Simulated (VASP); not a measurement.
A run of VASP 6.6.1 is set up as follows.

INCAR

```
PREC = Accurate
ENCUT = 520
EDIFF = 1E-7
ISMEAR = -1
SIGMA = 0.05
LREAL = F
LASPH = T
NELM = 60
ALGO = Normal
ISIF = 2
LWAVE = F
LCHARG = T
GGA = PE
LELF = T
LVHAR = T
NBANDS = 16
```

KPOINTS

```
Automatic mesh
0
Gamma
  8 8 5
```

The input POSCAR:

```
KP2
1.0
    3.8114700000      0.0000000000      0.0000000000
   -1.9057400000      3.3008300000      0.0000000000
    0.0000000000      0.0000000000      5.5208600000
K P
1 2
Direct
   -0.0136040000      0.0117050000      0.5096490000
    0.3450030000      0.6762820000      0.9334680000
    0.6577840000      0.3407230000      0.0787150000
```

Potentials or basis: VASP PAW PBE potentials, release 64 (K_sv, P).

The run is started by

```console
$ cat potpaw_PBE.64/K_sv/POTCAR potpaw_PBE.64/P/POTCAR > POTCAR
$ mpirun -np 1 vasp_std > vasp.out
```

Predict the largest force.

0.173 eV/Å.

What does it give for the pressure?

2.5 GPa.

Predict the band gap on the k mesh.

none (metal or under the smearing width).

Forces in eV/Å, atoms in the order of the input:
```
K    0.080 -0.006 -0.062
P    0.085 -0.032  0.029
P   -0.165  0.039  0.034
```

The PBE single point behind this (3 atoms in its input) took 3.2 min of wall time on one MPI rank of AMD EPYC 7R13 (Zen 3). The host was shared with other jobs, which can slow a run.
